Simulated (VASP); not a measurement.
# GdMg2Pb2 (I4/mmm) in VASP: relaxation of cell and atoms with PBEsol+U

Aim: the relaxation of cell and atoms of GdMg2Pb2 with PBEsol+U.

Everything below comes from runs of VASP 6.6.1. Logs are shortened: lines on timing, memory, paths and dates and some standing lists are left out, and cuts for length are marked.

### 1 The cell of the first run

Symmetry: I4/mmm, No. 139, tetragonal system. Conventional cell: a = 4.573 Å, b = 4.573 Å, c = 11.288 Å, α = 90.00°, β = 90.00°, γ = 90.00°. Within 4.6 Å of Gd (site symmetry 4/mmm) lie 10 Pb at 3.50 to 4.30 Å and 8 Mg at 3.63 Å and 4 Gd at 4.57 Å. Mg (site symmetry -4m2) has 4 Pb at 2.73 Å and 4 Mg at 3.23 Å and 4 Gd at 3.63 Å within 3.7 Å. Pb (site symmetry 4mm) has 1 Pb at 2.68 Å and 4 Mg at 2.73 Å and 4 Gd at 3.50 Å within 3.5 Å.

### 2 Relaxation of cell and atoms, PBEsol+U, collinear spin, ferromagnetic start

INCAR

```
PREC = Accurate
ENCUT = 600
EDIFF = 1E-6
ISMEAR = -1
SIGMA = 0.1
LREAL = False
LASPH = True
NELM = 150
ALGO = Normal
ISIF = 3
LWAVE = False
LCHARG = False
ISPIN = 2
MAGMOM = 7 0 0 0 0
LORBIT = 11
LMAXMIX = 6
LDAU = True
LDAUTYPE = 2
LDAUL = 3 -1 -1
LDAUU = 6 0 0
LDAUJ = 0 0 0
LDAUPRINT = 1
GGA = PS
IBRION = 2
NSW = 60
EDIFFG = -0.05
KPAR = 4
```

KPOINTS

```
Automatic mesh
0
Gamma
  8 8 8
```

POSCAR

```
GdMg2Pb2
1.0
   -2.2864350000      2.2864350000      5.6438570000
    2.2864350000     -2.2864350000      5.6438570000
    2.2864350000      2.2864350000     -5.6438570000
Gd Mg Pb
1 2 2
Direct
    0.0000000000      0.0000000000      0.0000000000
    0.2500000000      0.7500000000      0.5000000000
    0.7500000000      0.2500000000      0.5000000000
    0.6186613400      0.6186613400      0.0000000000
    0.3813386600      0.3813386600      0.0000000000
```

Potentials or basis: VASP PAW PBE potentials, release 64 (Gd, Mg, Pb_d).

The run is started by

```
$ cat potpaw_PBE.64/Gd/POTCAR potpaw_PBE.64/Mg/POTCAR potpaw_PBE.64/Pb_d/POTCAR > POTCAR
$ mpirun -np 4 vasp_std > vasp.out
```

OUTCAR:

```text
PREC = Accurate
   ENCUT = 600
   EDIFF = 1E-6
   ISMEAR = -1
   LREAL = False
   LASPH = True
   NELM = 150
   ISIF = 3
   ISPIN = 2
   LORBIT = 11
   GGA = PS
   IBRION = 2
   NSW = 60
   EDIFFG = -0.05

 ion  position               nearest neighbor table
   1  0.000  0.000  0.000-   4 3.50   4 3.50   4 3.50   5 3.50   4 3.50   5 3.50   5 3.50   5 3.50

   2  0.250  0.750  0.500-   5 2.73   4 2.73   5 2.73   4 2.73   3 3.23   3 3.23   3 3.23   3 3.23

   3  0.750  0.250  0.500-   5 2.73   4 2.73   5 2.73   4 2.73   2 3.23   2 3.23   2 3.23   2 3.23

   4  0.619  0.619  0.000-   5 2.68   3 2.73   2 2.73   2 2.73   3 2.73   1 3.50   1 3.50   1 3.50
                             1 3.50
   5  0.381  0.381  0.000-   4 2.68   2 2.73   3 2.73   3 2.73   2 2.73   1 3.50   1 3.50   1 3.50
                             1 3.50

  LATTYP: Found a body centered tetragonal cell.
 ALAT       =     4.5728700000
 C/A-ratio  =     2.4684091173

  Lattice vectors:

 A1 = (  -2.2864350000,   2.2864350000,   5.6438570000)
 A2 = (   2.2864350000,  -2.2864350000,   5.6438570000)
 A3 = (   2.2864350000,   2.2864350000,  -5.6438570000)

Analysis of symmetry for initial positions (statically):
=====================================================================
 Subroutine PRICEL returns:
 Original cell was already a primitive cell.

 Routine SETGRP: Setting up the symmetry group for a
 body centered tetragonal supercell.

 Subroutine GETGRP returns: Found 16 space group operations
 (whereof 16 operations were pure point group operations)
 out of a pool of 16 trial point group operations.

The static configuration has the point symmetry D_4h.

Analysis of symmetry for dynamics (positions and initial velocities):
=====================================================================
 Subroutine PRICEL returns:
 Original cell was already a primitive cell.

 Routine SETGRP: Setting up the symmetry group for a
 body centered tetragonal supercell.

 Subroutine GETGRP returns: Found 16 space group operations
 (whereof 16 operations were pure point group operations)
 out of a pool of 16 trial point group operations.

The dynamic configuration has the point symmetry D_4h.

Analysis of structural, dynamic, and magnetic symmetry:
=====================================================================
 Subroutine PRICEL returns:
 Original cell was already a primitive cell.

 Routine SETGRP: Setting up the symmetry group for a
 body centered tetragonal supercell.

 Subroutine GETGRP returns: Found 16 space group operations
 (whereof 16 operations were pure point group operations)
 out of a pool of 16 trial point group operations.

The overall configuration has the point symmetry D_4h.

 Subroutine INISYM returns: Found 16 space group operations
 (whereof 16 operations are pure point group operations),
 and found     1 'primitive' translations

----------------------------------------------------------------------------------------

                                     Primitive cell

  volume of cell :     118.0195

  direct lattice vectors                    reciprocal lattice vectors
[... 103 lines left out ...]
   PSTRESS=    0.0 pullay stress
   NELECT =      50.0000    total number of electrons
   NUPDOWN=      -1.0000    fix difference up-down
   EMIN   =  10.00;   EMAX   =-10.00  energy-range for DOS
   EFERMI =   0.00;   METHOD = LEGACY
   ISMEAR =    -1;   SIGMA  =   0.10  broadening in eV -4-tet -1-fermi 0-gaus
   EFERMI_NEDOS =   21; number of points for ismear=-14 and -15
   IALGO  =     38    algorithm
   IMIX   =      4    mixing-type and parameters
     AMIX     =   0.40;   BMIX     =  1.00
     AMIX_MAG =   1.60;   BMIX_MAG =  1.00
  volume/ion in A,a.u.               =      23.60       159.29
  Fermi-wavevector in a.u.,A,eV,Ry     =   1.229552  2.323517 20.569265  1.511798
  Thomas-Fermi vector in A             =   2.364435
   LORBIT       =     11    0 simple, 1 ext, 2 COOP (PROOUT), +10 PAW based schemes
 LDA+U is selected, type is set to LDAUTYPE =  2
   angular momentum for each species LDAUL =     3   -1   -1
   U (eV)           for each species LDAUU =   6.0  0.0  0.0
   J (eV)           for each species LDAUJ =   0.0  0.0  0.0
   GGA     = PS    functional components
   LHFCALC =     F    Hartree Fock is set to
   AEXX    =    0.0000 exact exchange contribution
   IVDW    =     0    specifies the selected vdW correction
   LEPSILON=     F    determine dielectric tensor
   LRPA    =     F    only Hartree local field effects (RPA)
 conjugate gradient relaxation of ions
 spin polarized calculation
  energy-cutoff  :      600.00
  volume of cell :      118.02
 maximum number of plane-waves:      3962
 NGX is ok and might be reduce to    54
   NGX = 25   NGY = 25   NGZ = 25

--------------------------------------- Ionic step        1  -------------------------------------------

 number of electron      50.0000001 magnetization       7.4344292

 Free energy of the ion-electron system (eV)
  ---------------------------------------------------
  ext. energy  EPLUGINS =         0.00000000
  ---------------------------------------------------
  free energy    TOTEN  =       -23.37613595 eV

  energy without entropy =      -23.30722371  energy(sigma->0) =      -23.34167983

 E-fermi :   6.2698     XC(G=0): -10.3532

 val. band max:        6.2644083545   @ k =  -0.1250  -0.1250   0.1250
 cond. band min:       6.2736180868   @ k =   0.5000   0.5000  -0.0000
 fundamental gap:      0.0092097324
 Fermi energy:         6.2697704480
[... 3685 lines left out ...]
  FREE ENERGIE OF THE ION-ELECTRON SYSTEM (eV)
  ---------------------------------------------------
  free  energy   TOTEN  =       -23.9203264598 eV

  energy  without entropy=      -23.8465403755  energy(sigma->0) =      -23.88343342

[... ionic steps 4 to 9 ...]

--------------------------------------- Ionic step       10  -------------------------------------------

 number of electron      49.9999998 magnetization      -7.2688239

------------------------ aborting loop because EDIFF is reached ----------------------------------------
[... 67 lines left out ...]
  FREE ENERGIE OF THE ION-ELECTRON SYSTEM (eV)
  ---------------------------------------------------
  free  energy   TOTEN  =       -24.2014128185 eV

  energy  without entropy=      -24.1297217063  energy(sigma->0) =      -24.16556726

atom =   1  type =  1  l = 3

 onsite density matrix

spin component  1

  0.0023 -0.0000 -0.0000 -0.0000 -0.0000 -0.0000 -0.0000
 -0.0000  0.0058 -0.0000 -0.0000 -0.0000 -0.0000  0.0000
 -0.0000 -0.0000  0.0009 -0.0000  0.0000 -0.0000  0.0000
 -0.0000 -0.0000 -0.0000  0.0023  0.0000 -0.0000 -0.0000
 -0.0000 -0.0000  0.0000  0.0000  0.0009 -0.0000  0.0000
 -0.0000 -0.0000 -0.0000 -0.0000 -0.0000  0.0017  0.0000
 -0.0000  0.0000  0.0000 -0.0000  0.0000  0.0000  0.0023

spin component  2

  0.9908 -0.0000  0.0000  0.0000  0.0000 -0.0000  0.0000
 -0.0000  0.9911  0.0000  0.0000  0.0000  0.0000 -0.0000
  0.0000  0.0000  0.9907  0.0000  0.0000  0.0000 -0.0000
  0.0000  0.0000  0.0000  0.9908 -0.0000 -0.0000 -0.0000
  0.0000  0.0000  0.0000 -0.0000  0.9907  0.0000 -0.0000
 -0.0000  0.0000  0.0000 -0.0000  0.0000  0.9908 -0.0000
  0.0000 -0.0000 -0.0000 -0.0000 -0.0000 -0.0000  0.9908

 occupancies and eigenvectors

  o =  0.0009  v = -0.0209 -0.0000 -0.9998 -0.0000  0.0001 -0.0000 -0.0000  0.0000  0.0000  0.0000  0.0000  0.0000  0.0000  0.0000      0.0000  0.0000  0.0000  0.0000  0.0000  0.0000  0.0000  0.0000  0.0000  0.0000  0.0000  0.0000  0.0000  0.0000
  o =  0.0009  v = -0.0000 -0.0000 -0.0001  0.0000 -0.9998 -0.0000  0.0209  0.0000  0.0000  0.0000  0.0000  0.0000  0.0000  0.0000      0.0000  0.0000  0.0000  0.0000  0.0000  0.0000  0.0000  0.0000  0.0000  0.0000  0.0000  0.0000  0.0000  0.0000
  o =  0.0017  v = -0.0000 -0.0000  0.0000 -0.0000  0.0000 -1.0000 -0.0000  0.0000  0.0000  0.0000  0.0000  0.0000  0.0000  0.0000      0.0000  0.0000  0.0000  0.0000  0.0000  0.0000  0.0000  0.0000  0.0000  0.0000  0.0000  0.0000  0.0000  0.0000
  o =  0.0023  v =  0.9998  0.0000 -0.0209  0.0000  0.0000 -0.0000  0.0000  0.0000  0.0000  0.0000  0.0000  0.0000  0.0000  0.0000      0.0000  0.0000  0.0000  0.0000  0.0000  0.0000  0.0000  0.0000  0.0000  0.0000  0.0000  0.0000  0.0000  0.0000
  o =  0.0023  v = -0.0000  0.0000  0.0000 -0.0000  0.0209  0.0000  0.9998  0.0000  0.0000  0.0000  0.0000  0.0000  0.0000  0.0000      0.0000  0.0000  0.0000  0.0000  0.0000  0.0000  0.0000  0.0000  0.0000  0.0000  0.0000  0.0000  0.0000  0.0000
  o =  0.0023  v =  0.0000 -0.0000  0.0000 -1.0000 -0.0000  0.0000 -0.0000  0.0000  0.0000  0.0000  0.0000  0.0000  0.0000  0.0000      0.0000  0.0000  0.0000  0.0000  0.0000  0.0000  0.0000  0.0000  0.0000  0.0000  0.0000  0.0000  0.0000  0.0000
  o =  0.0058  v = -0.0000  1.0000 -0.0000 -0.0000 -0.0000 -0.0000 -0.0000  0.0000  0.0000  0.0000  0.0000  0.0000  0.0000  0.0000      0.0000  0.0000  0.0000  0.0000  0.0000  0.0000  0.0000  0.0000  0.0000  0.0000  0.0000  0.0000  0.0000  0.0000
  o =  0.9907  v =  0.0000  0.0000  0.0000  0.0000  0.0000  0.0000  0.0000  0.0000 -0.0000  0.0000  0.0000 -0.9920 -0.0000 -0.1265      0.0000  0.0000  0.0000  0.0000  0.0000  0.0000  0.0000  0.0000  0.0000  0.0000  0.0000  0.0000  0.0000  0.0000
  o =  0.9907  v =  0.0000  0.0000  0.0000  0.0000  0.0000  0.0000  0.0000  0.1265  0.0000 -0.9920 -0.0000 -0.0000  0.0000 -0.0000      0.0000  0.0000  0.0000  0.0000  0.0000  0.0000  0.0000  0.0000  0.0000  0.0000  0.0000  0.0000  0.0000  0.0000
  o =  0.9908  v =  0.0000  0.0000  0.0000  0.0000  0.0000  0.0000  0.0000  0.0000  0.0000 -0.0000 -0.0000  0.1265 -0.0000 -0.9920      0.0000  0.0000  0.0000  0.0000  0.0000  0.0000  0.0000  0.0000  0.0000  0.0000  0.0000  0.0000  0.0000  0.0000
  o =  0.9908  v =  0.0000  0.0000  0.0000  0.0000  0.0000  0.0000  0.0000 -0.9920  0.0000 -0.1265 -0.0000 -0.0000  0.0000 -0.0000      0.0000  0.0000  0.0000  0.0000  0.0000  0.0000  0.0000  0.0000  0.0000  0.0000  0.0000  0.0000  0.0000  0.0000
  o =  0.9908  v =  0.0000  0.0000  0.0000  0.0000  0.0000  0.0000  0.0000  0.0000  0.0000 -0.0000 -0.0000 -0.0000 -1.0000  0.0000      0.0000  0.0000  0.0000  0.0000  0.0000  0.0000  0.0000  0.0000  0.0000  0.0000  0.0000  0.0000  0.0000  0.0000
  o =  0.9908  v =  0.0000  0.0000  0.0000  0.0000  0.0000  0.0000  0.0000  0.0000  0.0000 -0.0000  1.0000  0.0000 -0.0000 -0.0000      0.0000  0.0000  0.0000  0.0000  0.0000  0.0000  0.0000  0.0000  0.0000  0.0000  0.0000  0.0000  0.0000  0.0000
  o =  0.9911  v =  0.0000  0.0000  0.0000  0.0000  0.0000  0.0000  0.0000  0.0000  1.0000  0.0000 -0.0000 -0.0000  0.0000  0.0000      0.0000  0.0000  0.0000  0.0000  0.0000  0.0000  0.0000  0.0000  0.0000  0.0000  0.0000  0.0000  0.0000  0.0000

--------------------------------------- Ionic step       12  -------------------------------------------

 number of electron      49.9999996 magnetization      -7.2705061

 Free energy of the ion-electron system (eV)
  ---------------------------------------------------
  ext. energy  EPLUGINS =         0.00000000
  ---------------------------------------------------
  free energy    TOTEN  =       -24.20240306 eV

  energy without entropy =      -24.13102498  energy(sigma->0) =      -24.16671402

 E-fermi :   5.1105     XC(G=0):  -9.8505

 val. band max:        5.1089275269   @ k =  -0.3750  -0.3750   0.3750
 cond. band min:       5.1181140581   @ k =   0.0000   0.0000   0.0000
 fundamental gap:      0.0091865312
 Fermi energy:         5.1105042770
[... 1447 lines left out ...]
     33       7.4125      0.00000
     34       7.6444      0.00000

 k-poin
```

It took 45 min on 4 MPI ranks of Intel Xeon 6975P-C (Granite Rapids), shared host; peak memory 0.94 GiB.

Results:

```yaml
Free_energy: -24.2024 eV
Relaxed_volume: 26.53 Å³/atom
Relaxed_cell: a = 7.509 Å, b = 7.509 Å, c = 7.509 Å, α = 145.88°, β = 145.88°, γ = 49.02°
Space_group_after_relaxing_to_0.1_Å: I4/mmm (No. 139)
Energy_gained_by_relaxing: 165.3 meV/atom
Ionic_steps: 12
Pressure_after_relaxing: -0.1 GPa
Largest_force_after_relaxing: 0.037 eV/Å
Net_moment: -7.27 μB per cell
Site_moments: Gd -6.99; Mg +0.01; Pb +0.02 μB
Valence_electrons_inside_the_program's_atomic_spheres: Gd 15.07; Mg 0.35; Pb 12.18
```

Forces in eV/Å, atoms in the order of the input:
```
Gd   0.000  0.000  0.000
Mg   0.000  0.000  0.000
Mg   0.000  0.000  0.000
Pb   0.000  0.000  0.037
Pb   0.000  0.000 -0.037
```

Step by step:
```tsv
step	energy change (eV)	largest force (eV/Å)	pressure (GPa)	volume (Å³)
1	0.0000	0.6557	8.50	118.02
2	-0.5115	0.8393	-2.07	140.48
3	-0.5442	0.6921	-0.39	135.05
4	-0.5442	0.7061	-0.55	135.46
5	-0.6281	0.5771	-0.61	135.12
6	-0.7939	0.0035	-0.43	133.73
7	-0.5387	1.7159	2.14	129.36
8	-0.8028	0.4829	-0.11	133.00
9	-0.8236	0.0049	0.17	132.01
10	-0.8253	0.0917	0.06	132.25
11	-0.8253	0.0980	0.06	132.27
12	-0.8263	0.0370	-0.08	132.64
```

Final structure:
```xyz
5
Lattice="-2.2030 2.2030 6.8326 2.2030 -2.2030 6.8326 2.2030 2.2030 -6.8326" Properties=species:S:1:pos:R:3 pbc="T T T"
Gd    0.0000    0.0000    0.0000
Mg    2.2030    0.0000    3.4163
Mg    0.0000    2.2030    3.4163
Pb    2.2030    2.2030    1.4814
Pb    2.2030    2.2030   -1.4814
```

Eigenvalues of the final occupation matrices:
```tsv
site	spin	trace	eigenvalues
site 1 f	1	0.02	0.00 0.00 0.00 0.00 0.00 0.00 0.01
site 1 f	2	6.94	0.99 0.99 0.99 0.99 0.99 0.99 0.99
```

Caveat: a cell axis changed by over 15 % at a fixed basis, so the end point is rough; the PAW data sets were made with another functional, which shifts forces and pressure a little; spin-orbit coupling is left out, which moves the levels of the heavy elements; the relaxation stopped at a loose force limit of 0.05 eV/Å, so its end isn't a converged minimum. The state reached can hang on the start; a lower one may exist.
